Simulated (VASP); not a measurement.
These are optB86b-vdW, VASP's PBE PAW potentials (set 64) (plane waves; VASP 6.6.1) values and carry that method's errors.

The input files of a VASP run:

**POSCAR**
```
TiN
1
   -0.0000000000     2.1150543012     2.1150543012
    2.1150543012     0.0000000000     2.1150543012
    2.1150543012     2.1150543012    -0.0000000000
Ti N
1 1
Direct
  0.0000000000   0.0000000000   0.0000000000
  0.5000000000   0.5000000000   0.5000000000
```

File KPOINTS:
```
k-points along high-symmetry lines
15
Line-mode
Reciprocal
  0.000000   0.000000   0.000000 ! GAMMA
  0.500000   0.000000   0.500000 ! X

  0.500000   0.000000   0.500000 ! X
  0.625000   0.250000   0.625000 ! U

  0.375000   0.375000   0.750000 ! K
  0.000000   0.000000   0.000000 ! GAMMA

  0.000000   0.000000   0.000000 ! GAMMA
  0.500000   0.500000   0.500000 ! L

  0.500000   0.500000   0.500000 ! L
  0.500000   0.250000   0.750000 ! W

  0.500000   0.250000   0.750000 ! W
  0.500000   0.000000   0.500000 ! X
```

**INCAR**
```
SYSTEM  =  TiN
PREC  =  Accurate; ENCUT  =  520; LREAL  =  .False.
LASPH  =  .True.; ICHARG  =  11
EDIFF  =  1E-7; NELM  =  100; ALGO  =  Normal
LMAXMIX  =  4
ISMEAR  =  0; SIGMA  =  0.05
GGA  =  MK; LUSE_VDW  =  .True.; AGGAC  =  0.0
PARAM1  =  0.1234; PARAM2  =  1.0
LWAVE  =  .False.; LCHARG  =  .False.; LORBIT  =  11
```

POTCAR, in this order: Ti_sv N (PBE.64 set). Program: vasp_std. Read from the step before: CHGCAR.

Output of the run:

### OSZICAR
```
       N       E                     dE             d eps       ncg     rms          rms(c)
DAV:   1     0.139343963374E+03    0.13934E+03   -0.91506E+03  2164   0.171E+03
DAV:   2    -0.199127987281E+01   -0.14134E+03   -0.13561E+03  2292   0.409E+02
DAV:   3    -0.130762097988E+02   -0.11085E+02   -0.10412E+02  3112   0.105E+02
DAV:   4    -0.135376602640E+02   -0.46145E+00   -0.45003E+00  2732   0.179E+01
DAV:   5    -0.135524069115E+02   -0.14747E-01   -0.14095E-01  2976   0.291E+00
DAV:   6    -0.135527934221E+02   -0.38651E-03   -0.38267E-03  2732   0.356E-01
DAV:   7    -0.135527985393E+02   -0.51172E-05   -0.51162E-05  3004   0.382E-02
DAV:   8    -0.135527986322E+02   -0.92906E-07   -0.93011E-07  2224   0.428E-03
   1 F= -.13552799E+02 E0= -.13551133E+02  d E =-.333034E-02
```

**OUTCAR**
```
 val. band max:       10.8431102805   @ k =   0.0268   0.0268   0.0536

 cond. band min:      10.8651368716   @ k =   0.0357   0.0357   0.0357



 k-point     1 :       0.0000    0.0000    0.0000
  band No.  band energies     occupation
      1     -46.2380      2.00000
      2     -22.3200      2.00000
      3     -22.3200      2.00000
      4     -22.3200      2.00000
      5      -5.6047      2.00000
      6       9.4097      2.00000
      7       9.4097      2.00000
      8       9.4097      2.00000
      9      10.8214      1.51967
     10      10.8214      1.51967
     11      10.8214      1.51967
     12      12.0373      0.00000

 k-point     2 :       0.0357    0.0000    0.0357
  band No.  band energies     occupation
      1     -46.2363      2.00000
      2     -22.3284      2.00000
      3     -22.3227      2.00000
      4     -22.3227      2.00000
      5      -5.5712      2.00000
      6       9.0968      2.00000
      7       9.3057      2.00000
      8       9.3057      2.00000
      9      10.7817      1.93238
     10      10.9627      0.00099
     11      10.9627      0.00099
     12      12.0496      0.00000

 k-point     3 :       0.0714    0.0000    0.0714
  band No.  band energies     occupation
      1     -46.2314      2.00000
      2     -22.3527      2.00000
      3     -22.3305      2.00000
      4     -22.3305      2.00000
      5      -5.4736      2.00000
      6       8.4163      2.00000
      7       9.0780      2.00000
      8       9.0780      2.00000
      9      10.6667      2.00000
     10      11.2995      0.00000
     11      11.2995      0.00000
     12      12.0860      0.00000

 k-point     4 :       0.1071    0.0000    0.1071
  band No.  band energies     occupation
      1     -46.2233      2.00000
      2     -22.3911      2.00000
      3     -22.3431      2.00000
      4     -22.3431      2.00000
      5      -5.3205      2.00000
      6       7.6476      2.00000
      7       8.8294      2.00000
...
```

The density is held fixed in this step, so its total energy and stress have no physical meaning.

The compound is TiN in the rock salt structure. It was relaxed first. The electron count is odd and the run is not spin-polarised, which forces a metal.
